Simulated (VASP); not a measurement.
All values below come from LDA (Ceperley-Alder, Perdew-Zunger), VASP's LDA PAW potentials (set 64) (plane waves; VASP 6.6.1).

The input files of a VASP run:

File POSCAR:
```
C
1
    0.0000000000     1.7679180407     1.7679180407
    1.7679180407     0.0000000000     1.7679180407
    1.7679180407     1.7679180407     0.0000000000
C
2
Direct
  0.0000000000   0.0000000000   0.0000000000
  0.2500000000   0.2500000000   0.2500000000
```

**INCAR**
```
! general
SYSTEM  =C
PREC    =Accurate
ENCUT   =520
LREAL   =.FALSE.
LASPH   =.TRUE.

! electronic loop
EDIFF   =1E-8
NELM    =100
ALGO    =Normal

! smearing
ISMEAR  =0
SIGMA   =0.01

! output
LWAVE   =.FALSE.
LCHARG  =.FALSE.

! other
LEPSILON=.TRUE.
```

**KPOINTS**
```
K-points
0
gamma
  13 13 13
0 0 0
```

POTCAR, in this order: C (LDA.64 set). Program: vasp_std.

The run wrote:

### OSZICAR
```
...
 Linear response G [H, r] |phi>, progress :
  Direction:   2
       N       E                     dE             d eps       ncg     rms
RMM:   1    -0.357007313431E+02   -0.35701E+02   -0.55024E+01  2977   0.519E+01
RMM:   2    -0.329139209674E+02    0.27868E+01   -0.82233E-01  2136   0.955E+00
RMM:   3    -0.329210134813E+02   -0.70925E-02   -0.39250E-03  2281   0.709E-01
RMM:   4    -0.329211903088E+02   -0.17683E-03    0.14490E-04  2375   0.772E-02
RMM:   5    -0.329212100211E+02   -0.19712E-04    0.16863E-05  2350   0.831E-03
RMM:   6    -0.329212102001E+02   -0.17897E-06    0.16394E-05  2352   0.105E-03
RMM:   7    -0.329212102798E+02   -0.79701E-07    0.15379E-05  1774   0.141E-04
RMM:   8    -0.329212097868E+02    0.49298E-06    0.20154E-05  1537   0.453E-05
RMM:   9    -0.329212098207E+02   -0.33913E-07    0.19851E-05  1505   0.381E-05
RMM:  10    -0.329212098277E+02   -0.69693E-08    0.19832E-05  1382   0.369E-05
RMM:  11    -0.329212098281E+02   -0.41540E-09    0.19830E-05  1137   0.369E-05
RMM:  12    -0.329212098278E+02    0.27751E-09    0.19832E-05   848   0.369E-05
 Linear response G [H, r] |phi>, progress :
  Direction:   3
       N       E                     dE             d eps       ncg     rms
RMM:   1    -0.257065003823E+02   -0.25707E+02    0.15789E+01  2959   0.507E+01
RMM:   2    -0.223796830360E+02    0.33268E+01   -0.78625E-01  2101   0.103E+01
RMM:   3    -0.224187464660E+02   -0.39063E-01    0.11250E-02  2179   0.799E-01
RMM:   4    -0.224208411957E+02   -0.20947E-02    0.68721E-04  2269   0.103E-01
RMM:   5    -0.224209101425E+02   -0.68947E-04    0.22030E-04  2208   0.151E-02
RMM:   6    -0.224209288236E+02   -0.18681E-04    0.44772E-05  2125   0.242E-03
RMM:   7    -0.224209321946E+02   -0.33710E-05    0.18788E-05  1651   0.473E-04
RMM:   8    -0.224209326356E+02   -0.44110E-06    0.94117E-05  1413   0.998E-05
RMM:   9    -0.224209327510E+02   -0.11530E-06   -0.41976E-05  1273   0.488E-05
RMM:  10    -0.224209330797E+02   -0.32870E-06    0.13055E-05  1090   0.377E-05
RMM:  11    -0.224209327826E+02    0.29702E-06    0.00000E+00   828   0.363E-05
RMM:  12    -0.224209327826E+02    0.77449E-12    0.00000E+00   578   0.363E-05
 Linear response to external field (no local field effect), progress :
  Direction:   1
       N       E                     dE             d eps       ncg     rms          rms(c)
RMM:   1    -0.178019479463E+00   -0.17802E+00   -0.64966E-01  2755   0.282E+00
RMM:   2    -0.182162791611E+00   -0.41433E-02   -0.14058E-03  2119   0.352E-01
RMM:   3    -0.182174212878E+00   -0.11421E-04   -0.97471E-06  2127   0.230E-02
RMM:   4    -0.182174300643E+00   -0.87764E-07   -0.80809E-08  2145   0.248E-03
RMM:   5    -0.182174301278E+00   -0.63581E-09   -0.76556E-10  1749   0.205E-04
 Linear response to external field (no local field effect), progress :
  Direction:   2
       N       E                     dE             d eps       ncg     rms          rms(c)
RMM:   1    -0.174842434755E+00   -0.17484E+00   -0.62143E-01  2743   0.284E+00
RMM:   2    -0.178871239855E+00   -0.40288E-02   -0.13191E-03  2125   0.352E-01
RMM:   3    -0.178881026996E+00   -0.97871E-05   -0.88562E-06  2123   0.222E-02
RMM:   4    -0.178881103265E+00   -0.76269E-07   -0.67083E-08  2151   0.229E-03
RMM:   5    -0.178881103752E+00   -0.48725E-09   -0.63143E-10  1741   0.187E-04
 Linear response to external field (no local field effect), progress :
  Direction:   3
       N       E                     dE             d eps       ncg     rms          rms(c)
RMM:   1    -0.894609325887E-01   -0.89461E-01   -0.31717E-01  2755   0.210E+00
RMM:   2    -0.917571506515E-01   -0.22962E-02   -0.67679E-04  2106   0.246E-01
RMM:   3    -0.917633405153E-01   -0.61899E-05   -0.57551E-06  2117   0.164E-02
RMM:   4    -0.917634045823E-01   -0.64067E-07   -0.53181E-08  2152   0.183E-03
RMM:   5    -0.917634051011E-01   -0.51876E-09   -0.72211E-10  1589   0.164E-04
 Linear response to external field, progress :
  Direction:   1
       N       E                     dE             d eps       ncg     rms          rms(c)
RMM:   1    -0.147455518026E+00   -0.14746E+00   -0.52956E-01  6453   0.259E+00
RMM:   2    -0.150930457361E+00   -0.34749E-02   -0.11306E-03  4948   0.316E-01    0.692E-01
RMM:   3    -0.148681178206E+00    0.22493E-02   -0.84392E-04  4895   0.269E-01    0.403E-01
RMM:   4    -0.153550361930E+00   -0.48692E-02   -0.12139E-03  4930   0.327E-01    0.326E-02
RMM:   5    -0.153949042997E+00   -0.39868E-03   -0.14330E-05  5020   0.354E-02    0.283E-03
RMM:   6    -0.153964572546E+00   -0.15530E-04   -0.87411E-08  5193   0.290E-03    0.145E-03
RMM:   7    -0.153966981833E+00   -0.24093E-05   -0.81210E-09  5184   0.979E-04    0.158E-04
RMM:   8    -0.153967919227E+00   -0.93739E-06   -0.30200E-10  4486   0.154E-04    0.288E-05
RMM:   9    -0.153967835519E+00    0.83708E-07    0.00000E+00  2517   0.302E-05    0.387E-06
 Linear response to external field, progress :
  Direction:   2
       N       E                     dE             d eps       ncg     rms          rms(c)
RMM:   1    -0.147432217128E+00   -0.14743E+00   -0.52933E-01  6463   0.259E+00
RMM:   2    -0.150930366844E+00   -0.34981E-02   -0.11357E-03  4948   0.317E-01    0.692E-01
RMM:   3    -0.148682197946E+00    0.22482E-02   -0.84430E-04  4895   0.269E-01    0.403E-01
RMM:   4    -0.153550492817E+00   -0.48683E-02   -0.12141E-03  4930   0.327E-01    0.326E-02
RMM:   5    -0.153948919726E+00   -0.39843E-03   -0.14318E-05  5019   0.354E-02    0.283E-03
RMM:   6    -0.153964582853E+00   -0.15663E-04   -0.87097E-08  5197   0.289E-03    0.145E-03
RMM:   7    -0.153966978603E+00   -0.23957E-05   -0.81095E-09  5174   0.978E-04    0.158E-04
RMM:   8    -0.153967921679E+00   -0.94308E-06   -0.30218E-10  4480   0.154E-04    0.288E-05
RMM:   9    -0.153967836518E+00    0.85162E-07    0.00000E+00  2524   0.303E-05    0.388E-06
 Linear response to external field, progress :
  Direction:   3
       N       E                     dE             d eps       ncg     rms          rms(c)
RMM:   1    -0.147435112175E+00   -0.14744E+00   -0.52936E-01  6463   0.259E+00
RMM:   2    -0.150930368421E+00   -0.34953E-02   -0.11355E-03  4948   0.317E-01    0.692E-01
RMM:   3    -0.148682198600E+00    0.22482E-02   -0.84428E-04  4895   0.269E-01    0.403E-01
RMM:   4    -0.153550497407E+00   -0.48683E-02   -0.12141E-03  4930   0.327E-01    0.326E-02
RMM:   5    -0.153948919067E+00   -0.39842E-03   -0.14319E-05  5019   0.354E-02    0.283E-03
RMM:   6    -0.153964582488E+00   -0.15663E-04   -0.87073E-08  5194   0.289E-03    0.145E-03
RMM:   7    -0.153966978364E+00   -0.23959E-05   -0.81090E-09  5193   0.978E-04    0.158E-04
RMM:   8    -0.153967921482E+00   -0.94312E-06   -0.30841E-10  4476   0.154E-04    0.288E-05
RMM:   9    -0.153967836540E+00    0.84941E-07    0.00000E+00  2527   0.303E-05    0.388E-06
```

### OUTCAR
```
------------------------ aborting loop because EDIFF is reached ----------------------------------------

 HEAD OF MICROSCOPIC STATIC DIELECTRIC TENSOR (INDEPENDENT PARTICLE, excluding Hartree and local field effects)
 ------------------------------------------------------
           5.942912     0.000000    -0.000000
           0.000000     5.942912     0.000000
           0.000000    -0.000000     5.942912
 ------------------------------------------------------

 MACROSCOPIC STATIC DIELECTRIC TENSOR (including local field effects in DFT)
 ------------------------------------------------------
           5.766710    -0.000000    -0.000000
           0.000000     5.766710     0.000000
           0.000000    -0.000000     5.766710
 ------------------------------------------------------

 PIEZOELECTRIC TENSOR (including local field effects)  for field in x, y, z        (e  Angst)
          XX          YY          ZZ          XY          YZ          ZX
  --------------------------------------------------------------------------------
  x    -0.00000    -0.00000     0.00000     0.00000     0.00000     0.00000
  y    -0.00000     0.00000     0.00000     0.00000     0.00000    -0.00000
  z     0.00000     0.00000     0.00000     0.00000     0.00000     0.00000

 PIEZOELECTRIC TENSOR (including local field effects)  for field in x, y, z        (C/m^2)
          XX          YY          ZZ          XY          YZ          ZX
  --------------------------------------------------------------------------------
  x    -0.00000    -0.00000     0.00000     0.00000     0.00000     0.00000
  y    -0.00000     0.00000     0.00000     0.00000     0.00000    -0.00000
  z     0.00000     0.00000     0.00000     0.00000     0.00000     0.00000

 BORN EFFECTIVE CHARGES (including local field effects) (in |e|, cummulative output)
 ---------------------------------------------------------------------------------
 ion    1
    1     0.00000     0.00000     0.00000
    2     0.00000     0.00000     0.00000
    3     0.00000     0.00000     0.00000
 ion    2
    1    -0.00000     0.00000     0.00000
    2     0.00000    -0.00000     0.00000
    3     0.00000     0.00000    -0.00000
```
(Selected blocks of OUTCAR.)

The compound is C in the diamond structure. It was relaxed first.
